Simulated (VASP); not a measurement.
# Ti2Tl (Fm-3m) in VASP: single point with PBE

Aim: the single point of Ti2Tl with PBE.

Everything below comes from runs of VASP 6.6.1. Logs are shortened: lines on timing, memory, paths and dates and some standing lists are left out, and cuts for length are marked.

## (1) The cell of the first run

Symmetry: Fm-3m, No. 225, cubic system. Conventional cell: a = 6.518 Å, b = 6.518 Å, c = 6.518 Å, α = 90.00°, β = 90.00°, γ = 90.00°. Ti (site symmetry -43m) has 4 Tl at 2.82 Å as nearest neighbours. Tl (site symmetry m-3m) is surrounded by 8 Ti at 2.82 Å.

The cell was built by a generator and needn't be a form met in nature.

## (2) Single point, PBE, collinear spin, typed start (species swapped into the DyH2 type (Fm-3m, No. 225))

Input file INCAR:

```
SYSTEM = Ti2Tl
PREC = Accurate ; ENCUT = 520
EDIFF = 1E-7 ; ISMEAR = 0
SIGMA = 0.1 ; LREAL = .FALSE.
LASPH = .TRUE. ; NELM = 150
ALGO = Normal ; ISIF = 2
LWAVE = .FALSE. ; LCHARG = .FALSE.
ISPIN = 2 ; MAGMOM = 0.88 0.88 0
LORBIT = 11 ; LMAXMIX = 4
GGA = PE ; NBANDS = 30
```

Input file KPOINTS:

```
Automatic mesh
0
G
  12 12 12
  0 0 0
```

Input file POSCAR:

```
Ti2Tl
1.0
    0.0000000000      3.2588021615      3.2588021615
    3.2588021615      0.0000000000      3.2588021615
    3.2588021615      3.2588021615      0.0000000000
Ti Tl
2 1
Direct
    0.2500000000      0.2500000000      0.2500000000
    0.7500000000      0.7500000000      0.7500000000
    0.0000000000      0.0000000000      0.0000000000
```

Potentials or basis: VASP PAW PBE potentials, release 64 (Ti_sv, Tl_d).

The run is started by

```
$ cat potpaw_PBE.64/Ti_sv/POTCAR potpaw_PBE.64/Tl_d/POTCAR > POTCAR
$ mpirun -np 1 vasp_std > vasp.out
```

OUTCAR:

```text
SYSTEM = Ti2Tl
   PREC = Accurate
   ENCUT = 520
   EDIFF = 1E-7
   ISMEAR = 0
   LREAL = .FALSE.
   LASPH = .TRUE.
   NELM = 150
   ISIF = 2
   ISPIN = 2
   LORBIT = 11
   GGA = PE

 ion  position               nearest neighbor table
   1  0.250  0.250  0.250-   3 2.82   3 2.82   3 2.82   3 2.82
   2  0.750  0.750  0.750-   3 2.82   3 2.82   3 2.82   3 2.82
   3  0.000  0.000  0.000-   2 2.82   2 2.82   2 2.82   1 2.82   1 2.82   1 2.82   2 2.82   1 2.82

  LATTYP: Found a face centered cubic cell.
 ALAT       =     6.5176043230

  Lattice vectors:

 A1 = (   0.0000000000,   3.2588021615,   3.2588021615)
 A2 = (   3.2588021615,   0.0000000000,   3.2588021615)
 A3 = (   3.2588021615,   3.2588021615,   0.0000000000)

Analysis of symmetry for initial positions (statically):
=====================================================================
 Subroutine PRICEL returns:
 Original cell was already a primitive cell.

 Routine SETGRP: Setting up the symmetry group for a
 face centered cubic supercell.

 Subroutine GETGRP returns: Found 48 space group operations
 (whereof 48 operations were pure point group operations)
 out of a pool of 48 trial point group operations.

The static configuration has the point symmetry O_h .

Analysis of symmetry for dynamics (positions and initial velocities):
=====================================================================
 Subroutine PRICEL returns:
 Original cell was already a primitive cell.

 Routine SETGRP: Setting up the symmetry group for a
 face centered cubic supercell.

 Subroutine GETGRP returns: Found 48 space group operations
 (whereof 48 operations were pure point group operations)
 out of a pool of 48 trial point group operations.

The dynamic configuration has the point symmetry O_h .

Analysis of structural, dynamic, and magnetic symmetry:
=====================================================================
 Subroutine PRICEL returns:
 Original cell was already a primitive cell.

 Routine SETGRP: Setting up the symmetry group for a
 face centered cubic supercell.

 Subroutine GETGRP returns: Found 48 space group operations
 (whereof 48 operations were pure point group operations)
 out of a pool of 48 trial point group operations.

The overall configuration has the point symmetry O_h .

 Subroutine INISYM returns: Found 48 space group operations
 (whereof 48 operations are pure point group operations),
 and found     1 'primitive' translations

----------------------------------------------------------------------------------------

                                     Primitive cell

  volume of cell :      69.2156

  direct lattice vectors                    reciprocal lattice vectors
     0.000000000  3.258802161  3.258802161    -0.153430609  0.153430609  0.153430609
     3.258802161  0.000000000  3.258802161     0.153430609 -0.153430609  0.153430609
     3.258802161  3.258802161  0.000000000     0.153430609  0.153430609 -0.153430609

  length of vectors
     4.608642214  4.608642214  4.608642214     0.265749610  0.265749610  0.265749610

  position of ions in fractional coordinates (direct lattice)
     0.250000000  0.250000000  0.250000000
     0.750000000  0.750000000  0.750000000
     0.000000000  0.000000000  0.000000000

  ion indices of the primitive-cell ions
   primitive index   ion index
                 1           1
                 2           2
                 3           3

----------------------------------------------------------------------------------------

 KPOINTS: Automatic mesh

Automatic generation of k-mesh.
 Grid dimensions read from file:
 generate k-points for:   12   12   12

 Generating k-lattice:

  Cartesian coordinates                     Fractional coordinates (reciprocal lattice)
    -0.012785884  0.012785884  0.012785884     0.083333333  0.000000000  0.000000000
     0.012785884 -0.012785884  0.012785884     0.000000000  0.083333333  0.000000000
     0.012785884  0.012785884 -0.012785884     0.000000000  0.000000000  0.083333333

  Length of vectors
     0.022145801  0.022145801  0.022145801

  Shift w.r.t. Gamma in fractional coordinates (k-lattice)
     0.000000000  0.000000000  0.000000000

 Subroutine IBZKPT returns following result:
 ===========================================

 Found     72 irreducible k-points:

 Following reciprocal coordinates:
            Coordinates               Weight
  0.000000  0.000000  0.000000      1.000000
  0.083333  0.000000  0.000000      8.000000
  0.166667  0.000000  0.000000      8.000000
  0.250000  0.000000  0.000000      8.000000
  0.333333  0.000000  0.000000      8.000000
  0.416667  0.000000  0.000000      8.000000
[... 16 lines left out ...]
  0.500000  0.166667  0.000000     24.000000
 -0.416667  0.166667  0.000000     24.000000
 [... further k-points ...]
   k-points           NKPTS =     72   k-points in BZ     NKDIM =     72   number of bands    NBANDS=     30
   number of dos      NEDOS =    301   number of ions     NIONS =      3
   total plane-waves  NPLWV =  46656
   dimension x,y,z NGX =    36 NGY =   36 NGZ =   36
   dimension x,y,z NGXF=    72 NGYF=   72 NGZF=   72
   ions per type =               2   1
   NGX,Y,Z   is equivalent  to a cutoff of  12.99, 12.99, 12.99 a.u.
   NGXF,Y,Z  is equivalent  to a cutoff of  25.97, 25.97, 25.97 a.u.
 SYSTEM =  Ti2Tl
   PREC   = accura    normal or accurate (medium, high low for compatibility)
   ISTART =      0    job   : 0-new  1-cont  2-samecut
   ICHARG =      2    charge: 1-file 2-atom 10-const
   ISPIN  =      2    spin polarized calculation?
   LNONCOLLINEAR =      F non collinear calculations
   LSORBIT =      F    spin-orbit coupling
   LASPH  =      T    aspherical Exc in radial PAW
   ENCUT  =  520.0 eV  38.22 Ry    6.18 a.u.   8.57  8.57  8.57*2*pi/ulx,y,z
   NELM   =    150;   NELMIN=  2; NELMDL= -5     # of ELM steps
   EDIFF  = 0.1E-06   stopping-criterion for ELM
   LREAL  =      F    real-space projection
   EDIFFG = 0.1E-05   stopping-criterion for IOM
   NSW    =      0    number of steps for IOM
   IBRION =     -1    ionic relax: 0-MD 1-quasi-New 2-CG
   NFREE  =      0    steps in history (QN), initial steepest desc. (CG)
   ISIF   =      2    stress and relaxation
   ISYM   =      2    0-nonsym 1-usesym 2-fastsym
   POTIM  = 0.5000    time-step for ionic-motion
   TEBEG  =    0.0;   TEEND  =   0.0 temperature during run
   PSTRESS=    0.0 pullay stress
   NELECT =      37.0000    total number of electrons
   NUPDOWN=      -1.0000    fix difference up-down
   EMIN   =  10.00;   EMAX   =-10.00  energy-range for DOS
   EFERMI =   0.00;   METHOD = LEGACY
   ISMEAR =     0;   SIGMA  =   0.10  broadening in eV -4-tet -1-fermi 0-gaus
   EFERMI_NEDOS =   21; number of points for ismear=-14 and -15
   IALGO  =     38    algorithm
   IMIX   =      4    mixing-type and parameters
     AMIX     =   0.40;   BMIX     =  1.00
     AMIX_MAG =   1.60;   BMIX_MAG =  1.00
  volume/ion in A,a.u.               =      23.07       155.70
  Fermi-wavevector in a.u.,A,eV,Ry     =   1.328640  2.510766 24.018160  1.765285
  Thomas-Fermi vector in A             =   2.457863
   LORBIT       =     11    0 simple, 1 ext, 2 COOP (PROOUT), +10 PAW based schemes
   GGA     = PE    functional components
   LHFCALC =     F    Hartree Fock is set to
   AEXX    =    0.0000 exact exchange contribution
   IVDW    =     0    specifies the selected vdW correction
   LEPSILON=     F    determine dielectric tensor
   LRPA    =     F    only Hartree local field effects (RPA)
 spin polarized calculation
 Gauss-broadening in eV      SIGMA  =   0.10
  energy-cutoff  :      520.00
  volume of cell :       69.22
 maximum number of plane-waves:      1892
 NGX is ok and might be reduce to    36
   NGX = 17   NGY = 17   NGZ = 17

 number of electron      36.9999997 magnetization       2.0809044

 Free energy of the ion-electron system (eV)
  ---------------------------------------------------
  ext. energy  EPLUGINS =         0.00000000
  ---------------------------------------------------
  free energy    TOTEN  =       -16.25153199 eV

  energy without entropy =      -16.23928403  energy(sigma->0) =      -16.24540801

 E-fermi :   6.6103     XC(G=0): -10.4053

 val. band max:        6.6070796934   @ k =  -0.3333   0.2500   0.0833
 cond. band min:       6.6395348562   @ k =   0.5000   0.2500   0.0833
 fundamental gap:      0.0324551628
 Fermi energy:         6.6103316405

 spin component 1

 k-point     1 :       0.0000    0.0000    0.0000
  band No.  band energies     occupation
      1     -51.0331      1.00000
      2     -51.0034      1.00000
      3     -27.3235      1.00000
      4     -27.3235      1.00000
      5     -27.3235      1.00000
      6     -27.2272      1.00000
[... 22 lines left out ...]
     29      12.8271      0.00000
     30      12.8271      0.00000
[... 728 lines left out ...]
  band No.  band energies     occupation
      1     -51.0190      1.00000
      2     -51.0171      1.00000
      3     -27.3218      1.00000
      4     -27.2963      1.00000
      5     -27.2929      1.00000
      6     -27.2593      1.00000
[... 22 lines left out ...]
     29      13.6184      0.00000
     30      14.5567      0.00000

 [... further k-points ...]

 spin component 2

 k-point     1 :       0.0000    0.0000    0.0000
  band No.  band energies     occupation
      1     -50.2730      1.00000
      2     -50.2439      1.00000
      3     -26.5589      1.00000
      4     -26.5589      1.00000
      5     -26.5589      1.00000
      6     -26.4662      1.00000
[... 22 lines left out ...]
     29      13.0114      0.00000
     30      13.0114      0.00000
[... 728 lines left out ...]
  band No.  band energies     occupation
      1     -50.2592      1.00000
      2     -50.2573      1.00000
      3     -26.5582      1.00000
      4     -26.5334      1.00000
      5     -26.5297      1.00000
      6     -26.4968      1.00000
[... 22 lines left out ...]
     29      13.9496      0.00000
     30      15.0123      0.00000

 [... further k-points ...]

------------------------ aborting loop because EDIFF is reached ----------------------------------------

  FORCE on cell =-STRESS in cart. coord.  units (eV):
  Direction    XX          YY          ZZ          XY          YZ          ZX
  --------------------------------------------------------------------------------------
  -------------------------------------------------------------------------------------
  Total       -0.0172094     -0.0172094     -0.0172094      0.0000000     -0.0000000     -0.0000000
  in kB       -0.3983571     -0.3983571     -0.3983571      0.0000000     -0.0000000     -0.0000000
  external PRESSURE =      -0.3983571 kB  Pullay stress =       0.0000000 kB

 VOLUME and BASIS-vectors are now :
 -----------------------------------------------------------------------------
  energy-cutoff  :      520.00
  volume of cell :       69.22
      direct lattice vectors                 reciprocal lattice vectors
     0.000000000  3.258802161  3.258802161    -0.153430609  0.153430609  0.153430609
     3.258802161  0.000000000  3.258802161     0.153430609 -0.153430609  0.153430609
     3.258802161  3.258802161  0.000000000     0.153430609  0.153430609 -0.153430609

 POSITION                                       TOTAL-FORCE (eV/Angst)
 -----------------------------------------------------------------------------------
      1.62940      1.62940      1.62940         0.000000      0.000000     -0.000000
      4.88820      4.88820      4.88820        -0.000000     -0.000000      0.000000
      0.00000      0.00000      0.00000         0.000000     -0.000000      0.000000
 -----------------------------------------------------------------------------------
    total drift:                                0.000000      0.000000      0.000000

  FREE ENERGIE OF THE ION-ELECTRON SYSTEM (eV)
  ---------------------------------------------------
  free  energy   TOTEN  =       -16.2515319938 eV

  energy  without entropy=      -16.2392840301  energy(sigma->0) =      -16.24540801

 total charge

# of ion       s       p       d       tot
------------------------------------------
    1        2.177   6.076   1.846  10.098
    2        2.177   6.076   1.846  10.098
    3        1.045   1.013   9.561  11.619
--------------------------------------------------
tot          5.398  13.165  13.253  31.816

 magnetization (x)

# of ion       s       p       d       tot
------------------------------------------
    1        0.006   0.015   0.779   0.800
    2        0.006   0.015   0.779   0.800
    3       -0.014  -0.049   0.034  -0.030
--------------------------------------------------
tot         -0.002  -0.020   1.592   1.570
```

Wall time 3.7 min (1 thread of AMD EPYC 9R45 (Zen 5), shared host); peak memory 0.36 GiB.

Results:

| Item | Value |
| --- | --- |
| Free energy | -16.2515 eV |
| Pressure | 0.0 GPa |
| Band gap on the k mesh | none (metal or under the smearing width) |
| Net moment | 2.08 μB per cell |
| Site moments | Ti +0.80; Tl -0.03 μB |
| Valence electrons inside the program's atomic spheres | Ti 10.10; Tl 11.62 |

Levels at points of the mesh, in eV from the Fermi level:
Spin up:
| k point | band 16 | band 17 | band 18 | band 19 | band 20 | band 21 | band 22 | band 23 |
| --- | --- | --- | --- | --- | --- | --- | --- | --- |
| (0.00, 0.00, 0.00) | -1.76 | -1.76 | -1.06 | -1.06 | 1.57 | 1.57 | 1.57 | 1.74 |
| (0.50, 0.00, 0.00) | -1.31 | -1.31 | -0.20 | -0.20 | 0.27 | 0.27 | 0.40 | 0.76 |
| (0.50, 0.50, 0.00) | -1.05 | -0.92 | -0.76 | -0.57 | -0.57 | 0.91 | 0.91 | 1.04 |
Spin down:
```csv
k point,band 13,band 14,band 15,band 16,band 17,band 18,band 19,band 20,band 21,band 22
"(0.00, 0.00, 0.00)",-11.27,-8.37,-1.50,-1.50,-1.50,0.11,0.11,2.00,2.00,2.00
"(0.50, 0.00, 0.00)",-11.25,-7.11,-3.17,-0.84,-0.84,0.73,0.73,0.81,1.15,1.15
"(0.50, 0.50, 0.00)",-11.20,-6.69,-3.20,-0.57,-0.31,-0.31,0.16,0.35,1.36,1.36
```

Spin-orbit coupling is left out, which matters for the levels of Tl.
